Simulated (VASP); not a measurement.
The input files of a VASP run:

### POSCAR
```
CoO
1
    2.5067160000     0.0000000000     0.0000000000
    0.0000000000     2.5067160000     0.0000000000
    0.0000000000     0.0000000000     2.5067160000
Co O
1 1
Direct
  0.0000000000   0.0000000000   0.0000000000
  0.5000000000   0.5000000000   0.5000000000
```

### INCAR
```
SYSTEM = CoO
PREC = Accurate
ENCUT = 520
EDIFF = 1E-6
NELM = 100
ALGO = Normal
LREAL = .FALSE.
LASPH = .TRUE.
ISMEAR = 0
SIGMA = 0.05
GGA = PE
LMAXMIX = 4
ISPIN = 2
MAGMOM = 3.0 0.0
LORBIT = 10
LWAVE = .FALSE.
LCHARG = .FALSE.
ISIF = 2
IBRION = 0
NSW = 3
TEBEG = 300
```

**KPOINTS**
```
Automatic mesh
0
Gamma
8 8 8
0 0 0
```

POTCAR, in this order: Co O (PBE.64 set). Program: vasp_std.

The run wrote:

**standard output**
```
 POSCAR found type information on POSCAR CoO
 POSCAR found :  2 types and       2 ions
 Reading from existing POTCAR

 -----------------------------------------------------------------------------
|                                                                             |
|     EEEEEEE  RRRRRR   RRRRRR   OOOOOOO  RRRRRR      ###     ###     ###     |
|     E        R     R  R     R  O     O  R     R     ###     ###     ###     |
|     E        R     R  R     R  O     O  R     R     ###     ###     ###     |
|     EEEEE    RRRRRR   RRRRRR   O     O  RRRRRR       #       #       #      |
|     E        R   R    R   R    O     O  R   R                               |
|     E        R    R   R    R   O     O  R    R      ###     ###     ###     |
|     EEEEEEE  R     R  R     R  OOOOOOO  R     R     ###     ###     ###     |
|                                                                             |
|     Fatal error! IBRION=0, but no entry for POTIM on file INCAR. MUST       |
|     be specified!                                                           |
|                                                                             |
|       ---->  I REFUSE TO CONTINUE WITH THIS SICK JOB ... BYE!!! <----       |
|                                                                             |
 -----------------------------------------------------------------------------
```

Question: From input and log, find the fault in this run and mend it.

Answer: The cause: molecular dynamics (IBRION = 0) was asked for without POTIM. VASP stops with an error: Fatal error! IBRION=0, but no entry for POTIM on file INCAR. MUST be specified! ----> I REFUSE TO CONTINUE WITH THIS SICK JOB ... BYE!!! <---- To mend it, set POTIM to the time step in fs (1 to 2 fs suits most solids). The plain static run on this cell (PBE GGA, plane waves, VASP's PBE PAW potentials (set 64)) converges, and its OSZICAR ends with
```
   1 F= -.12191493E+02 E0= -.12190361E+02  d E =-.226358E-02  mag=     2.9972
```

The structure was generated: CoO was put into the CsCl type (Pm-3m), which need not be its known phase. The cell was not relaxed at this level.
